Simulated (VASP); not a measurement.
Method: PBE GGA, VASP's PBE PAW potentials (set 64) (plane waves; VASP 6.6.1).

VASP input:

**KPOINTS**
```
Automatic mesh
0
gamma
  10 10 10
0 0 0
```

POSCAR:
```
AlN
1
    0.0000000000     2.2005493169     2.2225548101
    2.2005493169     0.0000000000     2.2225548101
    2.2005493169     2.2005493169     0.0000000000
Al N
1 1
Direct
  0.0000000000   0.0000000000   0.0000000000
  0.2500000000   0.2500000000   0.2500000000
```

INCAR:
```
SYSTEM = AlN
PREC = Accurate; ENCUT = 600; LREAL = .False.
LASPH = .True.
EDIFF = 1E-7; NELM = 100; ALGO = Normal
ISMEAR = 0; SIGMA = 0.05
GGA = PE
IBRION = 2; NSW = 30; ISIF = 2
EDIFFG = -0.01
LWAVE = .False.; LCHARG = .False.
```

POTCAR, in this order: Al N (PBE.64 set). Program: vasp_std.

Output

### OSZICAR
```
       N       E                     dE             d eps       ncg     rms          rms(c)
DAV:   1     0.140948873560E+02    0.14095E+02   -0.43173E+03  1680   0.937E+02
DAV:   2    -0.164687353920E+02   -0.30564E+02   -0.28994E+02  2152   0.162E+02
DAV:   3    -0.171654738722E+02   -0.69674E+00   -0.69674E+00  1928   0.306E+01
DAV:   4    -0.171676887619E+02   -0.22149E-02   -0.22149E-02  2504   0.164E+00
DAV:   5    -0.171676946697E+02   -0.59078E-05   -0.59078E-05  1976   0.620E-02    0.846E+00
DAV:   6    -0.148608875565E+02    0.23068E+01   -0.13668E+01  1920   0.247E+01    0.288E+00
DAV:   7    -0.148532647308E+02    0.76228E-02   -0.98498E-02  1672   0.332E+00    0.194E+00
DAV:   8    -0.148474056708E+02    0.58591E-02   -0.19673E-02  1896   0.205E+00    0.408E-01
DAV:   9    -0.148470591960E+02    0.34647E-03   -0.89622E-04  2336   0.251E-01    0.205E-01
DAV:  10    -0.148471702089E+02   -0.11101E-03   -0.33038E-04  1880   0.155E-01    0.431E-02
DAV:  11    -0.148471658711E+02    0.43378E-05   -0.13209E-05  1992   0.283E-02    0.162E-02
DAV:  12    -0.148471660255E+02   -0.15436E-06   -0.17305E-06  1872   0.129E-02    0.813E-04
DAV:  13    -0.148471660417E+02   -0.16248E-07   -0.39258E-08  1448   0.159E-03
   1 F= -.14847166E+02 E0= -.14847166E+02  d E =-.148472E+02
```

### OUTCAR
```
------------------------ aborting loop because EDIFF is reached ----------------------------------------
  FORCE on cell =-STRESS in cart. coord.  units (eV):
  Direction    XX          YY          ZZ          XY          YZ          ZX
  --------------------------------------------------------------------------------------
  Total       -0.2094851     -0.2094851     -0.3944381      0.0000000     -0.0000000      0.0000000
  in kB      -15.5926185    -15.5926185    -29.3592369      0.0000000     -0.0000000      0.0000000
  external PRESSURE =     -20.1814913 kB  Pullay stress =       0.0000000 kB
  volume of cell :       21.53
      direct lattice vectors                 reciprocal lattice vectors
     0.000000000  2.200549317  2.222554810    -0.227215994  0.227215994  0.224966331
     2.200549317  0.000000000  2.222554810     0.227215994 -0.227215994  0.224966331
     2.200549317  2.200549317  0.000000000     0.227215994  0.227215994 -0.224966331
  FREE ENERGIE OF THE ION-ELECTRON SYSTEM (eV)
  ---------------------------------------------------
  free  energy   TOTEN  =       -14.8471660417 eV

  energy  without entropy=      -14.8471660417  energy(sigma->0) =      -14.84716604

 reached required accuracy - stopping structural energy minimisation
```
(Selected blocks of OUTCAR.)

The compound is AlN in the zinc blende structure, a metastable form; wurtzite is the usual one. This cell was strained or had an atom moved on purpose.
